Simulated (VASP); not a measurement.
# FeSb (P6/mmm) in VASP: notebook, part 3 of 3

VASP 6.6.1. Earlier steps stand in the parts before.

## (4) Single point, PBE, collinear spin, ferromagnetic start

This run uses another cell than the first one, of 21.87 Å³/atom.

Contents of INCAR:

```
SYSTEM = FeSb
PREC = Accurate ; ENCUT = 520
EDIFF = 1E-6 ; ISMEAR = 0
SIGMA = 0.1 ; LREAL = .FALSE.
LASPH = .TRUE. ; NELM = 150
ALGO = Normal ; ISIF = 2
LWAVE = .FALSE. ; LCHARG = .FALSE.
ISPIN = 2 ; MAGMOM = 4 0
LORBIT = 11 ; LMAXMIX = 4
GGA = PE ; NBANDS = 18
```

Contents of KPOINTS:

```
Automatic mesh
0
G
  6 6 4
  0 0 0
```

Contents of POSCAR:

```
FeSb
1.0
    3.1268291801      0.0000000027      0.0000000000
   -1.5634145924      2.7079135019      0.0000000000
    0.0000000000      0.0000000000      5.1661780994
Fe Sb
1 1
Direct
    0.0000000000      0.0000000000      0.0000000000
    0.0000000000      0.0000000000      0.5000000000
```

Potentials or basis: VASP PAW PBE potentials, release 64 (Fe, Sb).

On the command line:

```sh
> cat potpaw_PBE.64/Fe/POTCAR potpaw_PBE.64/Sb/POTCAR > POTCAR
> mpirun -np 1 vasp_std > vasp.out
```

OUTCAR:

```text
SYSTEM = FeSb
   PREC = Accurate
   ENCUT = 520
   EDIFF = 1E-6
   ISMEAR = 0
   LREAL = .FALSE.
   LASPH = .TRUE.
   NELM = 150
   ISIF = 2
   ISPIN = 2
   LORBIT = 11
   GGA = PE

 ion  position               nearest neighbor table
   1  0.000  0.000  0.000-   2 2.58   2 2.58
   2  0.000  0.000  0.500-   1 2.58   1 2.58

  LATTYP: Found a hexagonal cell.
 ALAT       =     3.1268291801
 C/A-ratio  =     1.6522098912

  Lattice vectors:

 A1 = (   3.1268291801,   0.0000000027,   0.0000000000)
 A2 = (  -1.5634145924,   2.7079135019,   0.0000000000)
 A3 = (   0.0000000000,   0.0000000000,   5.1661780994)

Analysis of symmetry for initial positions (statically):
=====================================================================
 Subroutine PRICEL returns:
 Original cell was already a primitive cell.

 Routine SETGRP: Setting up the symmetry group for a
 hexagonal supercell.

 Subroutine GETGRP returns: Found 24 space group operations
 (whereof 24 operations were pure point group operations)
 out of a pool of 24 trial point group operations.

The static configuration has the point symmetry D_6h.

Analysis of symmetry for dynamics (positions and initial velocities):
=====================================================================
 Subroutine PRICEL returns:
 Original cell was already a primitive cell.

 Routine SETGRP: Setting up the symmetry group for a
 hexagonal supercell.

 Subroutine GETGRP returns: Found 24 space group operations
 (whereof 24 operations were pure point group operations)
 out of a pool of 24 trial point group operations.

The dynamic configuration has the point symmetry D_6h.

Analysis of structural, dynamic, and magnetic symmetry:
=====================================================================
 Subroutine PRICEL returns:
 Original cell was already a primitive cell.

 Routine SETGRP: Setting up the symmetry group for a
 hexagonal supercell.

 Subroutine GETGRP returns: Found 24 space group operations
 (whereof 24 operations were pure point group operations)
 out of a pool of 24 trial point group operations.

The overall configuration has the point symmetry D_6h.

 Subroutine INISYM returns: Found 24 space group operations
 (whereof 24 operations are pure point group operations),
 and found     1 'primitive' translations

----------------------------------------------------------------------------------------

                                     Primitive cell

  volume of cell :      43.7430

  direct lattice vectors                    reciprocal lattice vectors
     3.126829180  0.000000003  0.000000000     0.319812801  0.184644007  0.000000000
    -1.563414592  2.707913502  0.000000000    -0.000000000  0.369288014  0.000000000
     0.000000000  0.000000000  5.166178099     0.000000000  0.000000000  0.193566691

  length of vectors
     3.126829180  3.126829180  5.166178099     0.369288014  0.369288014  0.193566691

  position of ions in fractional coordinates (direct lattice)
     0.000000000  0.000000000  0.000000000
     0.000000000  0.000000000  0.500000000

  ion indices of the primitive-cell ions
   primitive index   ion index
                 1           1
                 2           2

----------------------------------------------------------------------------------------
[... 64 lines left out ...]
   ENCUT  =  520.0 eV  38.22 Ry    6.18 a.u.   5.81  5.81  9.61*2*pi/ulx,y,z
   NELM   =    150;   NELMIN=  2; NELMDL= -5     # of ELM steps
   EDIFF  = 0.1E-05   stopping-criterion for ELM
   LREAL  =      F    real-space projection
   EDIFFG = 0.1E-04   stopping-criterion for IOM
   NSW    =      0    number of steps for IOM
   IBRION =     -1    ionic relax: 0-MD 1-quasi-New 2-CG
   NFREE  =      0    steps in history (QN), initial steepest desc. (CG)
   ISIF   =      2    stress and relaxation
   ISYM   =      2    0-nonsym 1-usesym 2-fastsym
   POTIM  = 0.5000    time-step for ionic-motion
   TEBEG  =    0.0;   TEEND  =   0.0 temperature during run
   PSTRESS=    0.0 pullay stress
   NELECT =      13.0000    total number of electrons
   NUPDOWN=      -1.0000    fix difference up-down
   EMIN   =  10.00;   EMAX   =-10.00  energy-range for DOS
   EFERMI =   0.00;   METHOD = LEGACY
   ISMEAR =     0;   SIGMA  =   0.10  broadening in eV -4-tet -1-fermi 0-gaus
   EFERMI_NEDOS =   21; number of points for ismear=-14 and -15
   IALGO  =     38    algorithm
   IMIX   =      4    mixing-type and parameters
     AMIX     =   0.40;   BMIX     =  1.00
     AMIX_MAG =   1.60;   BMIX_MAG =  1.00
  volume/ion in A,a.u.               =      21.87       147.60
  Fermi-wavevector in a.u.,A,eV,Ry     =   1.092496  2.064518 16.239199  1.193547
  Thomas-Fermi vector in A             =   2.228763
   LORBIT       =     11    0 simple, 1 ext, 2 COOP (PROOUT), +10 PAW based schemes
   GGA     = PE    functional components
   LHFCALC =     F    Hartree Fock is set to
   AEXX    =    0.0000 exact exchange contribution
   IVDW    =     0    specifies the selected vdW correction
   LEPSILON=     F    determine dielectric tensor
   LRPA    =     F    only Hartree local field effects (RPA)
 spin polarized calculation
 Gauss-broadening in eV      SIGMA  =   0.10
  energy-cutoff  :      520.00
  volume of cell :       43.74
 maximum number of plane-waves:      1192
 NGX is ok and might be reduce to    24
   NGX = 11   NGY = 11   NGZ = 19

 number of electron      12.9999991 magnetization       2.9054427

 Free energy of the ion-electron system (eV)
  ---------------------------------------------------
  ext. energy  EPLUGINS =         0.00000000
  ---------------------------------------------------
  free energy    TOTEN  =       -10.53457096 eV

  energy without entropy =      -10.52020569  energy(sigma->0) =      -10.52738833

 E-fermi :   6.5091     XC(G=0): -10.4546

 val. band max:        6.4878956623   @ k =   0.1667   0.0000   0.5000
 cond. band min:       6.5513636328   @ k =   0.1667   0.0000   0.5000
 fundamental gap:      0.0634679706
 Fermi energy:         6.5091081947

 spin component 1

 k-point     1 :       0.0000    0.0000    0.0000
  band No.  band energies     occupation
      1      -6.1373      1.00000
      2       2.1521      1.00000
      3       2.6541      1.00000
      4       3.9350      1.00000
      5       3.9350      1.00000
      6       4.0471      1.00000
[... 417 lines left out ...]
      4       2.6889      1.00000
      5       3.8404      1.00000
      6       3.8404      1.00000
[... 10 lines left out ...]
     17      18.7629      0.00000
     18      22.0296      0.00000
 Fermi energy:         6.5091081947

 spin component 2

 k-point     1 :       0.0000    0.0000    0.0000
  band No.  band energies     occupation
      1      -6.1422      1.00000
      2       2.1245      1.00000
      3       3.5016      1.00000
      4       6.6355      0.03698
      5       6.6593      0.01681
      6       6.6593      0.01681
[... 418 lines left out ...]
      5       5.9862      1.00000
      6       5.9862      1.00000
[... 10 lines left out ...]
     17      19.0561      0.00000
     18      22.0235      0.00000

------------------------ aborting loop because EDIFF is reached ----------------------------------------

  FORCE on cell =-STRESS in cart. coord.  units (eV):
  Direction    XX          YY          ZZ          XY          YZ          ZX
  --------------------------------------------------------------------------------------
  -------------------------------------------------------------------------------------
  Total        0.0320191      0.0320191     -0.0118493     -0.0000000     -0.0000000      0.0000000
  in kB        1.1727676      1.1727676     -0.4340064     -0.0000000     -0.0000000      0.0000000
  external PRESSURE =       0.6371763 kB  Pullay stress =       0.0000000 kB

 VOLUME and BASIS-vectors are now :
 -----------------------------------------------------------------------------
  energy-cutoff  :      520.00
  volume of cell :       43.74
      direct lattice vectors                 reciprocal lattice vectors
     3.126829180  0.000000003  0.000000000     0.319812801  0.184644007  0.000000000
    -1.563414592  2.707913502  0.000000000    -0.000000000  0.369288014  0.000000000
     0.000000000  0.000000000  5.166178099     0.000000000  0.000000000  0.193566691

 POSITION                                       TOTAL-FORCE (eV/Angst)
 -----------------------------------------------------------------------------------
      0.00000      0.00000      0.00000         0.000000      0.000000      0.000000
      0.00000      0.00000      2.58309         0.000000      0.000000      0.000000
 -----------------------------------------------------------------------------------
    total drift:                                0.000000     -0.000000     -0.000000

  FREE ENERGIE OF THE ION-ELECTRON SYSTEM (eV)
  ---------------------------------------------------
  free  energy   TOTEN  =       -10.5345709608 eV

  energy  without entropy=      -10.5202056905  energy(sigma->0) =      -10.52738833

 total charge

# of ion       s       p       d       tot
------------------------------------------
    1        0.381   0.264   6.108   6.753
    2        1.202   1.197   0.056   2.454
--------------------------------------------------
tot          1.583   1.461   6.164   9.208

 magnetization (x)

# of ion       s       p       d       tot
------------------------------------------
    1        0.041   0.001   2.905   2.948
    2       -0.004  -0.026  -0.002  -0.032
--------------------------------------------------
tot          0.037  -0.025   2.904   2.916
```

It took 42 s on 1 thread of Intel Xeon Platinum 8375C at 2.90GHz (Ice Lake), shared host; peak memory 0.18 GiB.

Results:

| Item | Value |
| --- | --- |
| Free energy | -10.5346 eV |
| Pressure | 0.1 GPa |
| Net moment | 2.91 μB per cell |
| Site moments | Fe +2.95; Sb -0.03 μB |
| Valence electrons inside the program's atomic spheres | Fe 6.75; Sb 2.45 |

Levels at points of the mesh, in eV from the Fermi level:
Spin up:
```tsv
k point	band 6	band 7	band 8	band 9	band 10	band 11
(0.00, 0.00, 0.00)	-2.46	-2.46	-1.63	6.32	6.32	11.23
(0.50, 0.00, 0.00)	-1.87	-1.82	-0.98	1.97	2.56	3.53
(0.00, 0.00, 0.50)	-2.52	-2.52	4.21	4.21	6.76	6.76
(0.50, 0.00, 0.50)	-2.49	-1.87	-0.09	-0.04	3.05	6.84
```
Spin down:
```csv
k point,band 3,band 4,band 5,band 6,band 7,band 8
"(0.00, 0.00, 0.00)",-3.01,0.13,0.15,0.15,0.64,0.64
"(0.50, 0.00, 0.00)",-1.05,-0.93,-0.88,0.43,0.54,1.10
"(0.00, 0.00, 0.50)",-1.76,0.15,0.15,0.51,0.51,4.47
"(0.50, 0.00, 0.50)",-3.25,-0.99,0.05,0.07,0.18,1.10
```

Caveat: the k points lie up to 0.39 Å⁻¹ apart; spin-orbit coupling is left out, which moves the levels of the heavy elements; a cell with one magnetic atom can't hold antiferromagnetic order, which such compounds often take.

## (5) Relaxation of cell and atoms, PBE, collinear spin, ferromagnetic start

This run uses another cell than the first one, of 21.34 Å³/atom.

Contents of INCAR:

```
ALGO = Normal
EDIFF = 1E-7
EDIFFG = -0.04
ENCUT = 600
GGA = PE
IBRION = 2
ISIF = 3
ISMEAR = 0
ISPIN = 2
LASPH = T
LCHARG = F
LMAXMIX = 4
LORBIT = 11
LREAL = F
LWAVE = F
MAGMOM = 4 0
NELM = 150
NSW = 90
PREC = Accurate
SIGMA = 0.1
```

Contents of KPOINTS:

```
k-points
0
Gamma
  6 6 4
```

Contents of POSCAR:

```
FeSb
1.0
    3.2870256900      0.0000000000      0.0000000000
   -1.6435128500      2.8466477500      0.0000000000
    0.0000000000      0.0000000000      4.5604445100
Fe Sb
1 1
Direct
    0.0000000000      0.0000000000      0.0000000000
    0.0000000000      0.0000000000      0.5000000000
```

On the command line:

```sh
> cat potpaw_PBE.64/Fe/POTCAR potpaw_PBE.64/Sb/POTCAR > POTCAR
> mpirun -np 1 vasp_std > vasp.out
```

Wall time 3.9 min (1 thread of Intel Xeon Platinum 8375C at 2.90GHz (Ice Lake), shared host); peak memory 0.2 GiB.

Results (log left out):

* Free energy: -10.5342 eV
* Relaxed volume: 21.95 Å³/atom
* Relaxed cell: a = 3.132 Å, b = 3.132 Å, c = 5.167 Å, α = 90.00°, β = 90.00°, γ = 120.00°
* Space group after relaxing (to 0.1 Å): P6/mmm (No. 191)
* Energy gained by relaxing: 290.3 meV/atom
* Ionic steps: 6
* Pressure after relaxing: -0.2 GPa
* Net moment: 2.91 μB per cell
* Site moments: Fe +2.95; Sb -0.03 μB
* Valence electrons inside the program's atomic spheres: Fe 6.75; Sb 2.45

Step by step:
| step | energy change (eV) | largest force (eV/Å) | pressure (GPa) | volume (Å³) |
| --- | --- | --- | --- | --- |
| 1 | 0.0000 | 0.0000 | 11.04 | 42.67 |
| 2 | -0.3002 | 0.0000 | -6.81 | 51.34 |
| 3 | -0.5342 | 0.0000 | -2.49 | 47.14 |
| 4 | -0.5344 | 0.0000 | -2.67 | 47.27 |
| 5 | -0.5734 | 0.0000 | -1.17 | 45.07 |
| 6 | -0.5807 | 0.0000 | -0.15 | 43.89 |

Final structure:
```
Fe Sb
1.0
     3.13187    0.00000    0.00000
    -1.56594    2.71228    0.00000
     0.00000    0.00000    5.16695
Fe Sb
1 1
Direct
  0.00000 0.00000 0.00000
  0.00000 0.00000 0.50000
```

Levels at points of the mesh, in eV from the Fermi level:
Spin up:
```
           k point  band 4  band 5  band 6  band 7  band 8  band 9  band 10  band 11  band 12
(0.00, 0.00, 0.00)   -2.58   -2.58   -2.47   -2.47   -1.62    6.28     6.28    11.25    11.25
(0.50, 0.00, 0.00)   -3.24   -2.60   -1.87   -1.82   -0.98    1.98     2.54     3.51     5.18
(0.00, 0.00, 0.50)   -2.58   -2.58   -2.52   -2.52    4.22    4.22     6.72     6.72    11.28
(0.50, 0.00, 0.50)   -3.22   -2.71   -2.48   -1.87   -0.10   -0.03     3.04     6.83     8.94
```
Spin down:
| k point | band 1 | band 2 | band 3 | band 4 | band 5 | band 6 | band 7 | band 8 | band 9 | band 10 |
| --- | --- | --- | --- | --- | --- | --- | --- | --- | --- | --- |
| (0.00, 0.00, 0.00) | -12.62 | -4.36 | -2.99 | 0.13 | 0.15 | 0.15 | 0.64 | 0.64 | 6.28 | 6.28 |
| (0.50, 0.00, 0.00) | -8.59 | -5.62 | -1.04 | -0.93 | -0.87 | 0.43 | 0.54 | 1.09 | 2.19 | 2.54 |
| (0.00, 0.00, 0.50) | -12.38 | -6.45 | -1.75 | 0.15 | 0.15 | 0.51 | 0.51 | 4.49 | 5.01 | 6.82 |
| (0.50, 0.00, 0.50) | -8.25 | -5.61 | -3.24 | -0.98 | 0.06 | 0.07 | 0.18 | 1.09 | 1.90 | 3.34 |

Caveat: the k points lie up to 0.39 Å⁻¹ apart in the final cell; spin-orbit coupling is left out, which moves the levels of the heavy elements; a cell with one magnetic atom can't hold antiferromagnetic order, which such compounds often take.

## (6) Summary

| task | cell | k mesh | cutoff (eV) | gap on the mesh (eV) | pressure (GPa) | moment (μB) |
| --- | --- | --- | --- | --- | --- | --- |
| single point | a = 3.097, b = 3.097, c = 5.238 Å, angles 90.0, 90.0, 120.0°, 2 atoms | 21 × 21 × 12 | 520 | none | -0.1 | 3.02 |
| single point | a = 3.287, b = 3.287, c = 4.560 Å, angles 90.0, 90.0, 120.0°, 2 atoms | 6 × 6 × 4 | 520 | none | 11.1 | 2.33 |
| single point | a = 3.127, b = 3.127, c = 5.166 Å, angles 90.0, 90.0, 120.0°, 2 atoms | 6 × 6 × 4 | 520 | none | 0.1 | 2.91 |
| relaxation of cell and atoms | relaxed from a = 3.287, b = 3.287, c = 4.560 Å, angles 90.0, 90.0, 120.0°, 2 atoms | 6 × 6 × 4 | 600 | none | -0.2 | 2.91 |

Alike in all rows: level PBE; potentials or basis VASP PAW PBE potentials, release 64 (Fe, Sb); spin collinear, ferromagnetic start; smearing gaussian 0.1 eV.

Caveats: some runs use coarse meshes; spin-orbit coupling is left out, which moves the levels of the heavy elements; a cell with one magnetic atom can't hold antiferromagnetic order, which such compounds often take.

Absolute energies hang on the potentials; compare differences alone.

The gap in the log of VASP goes by the Fermi energy; the results here count the filled bands.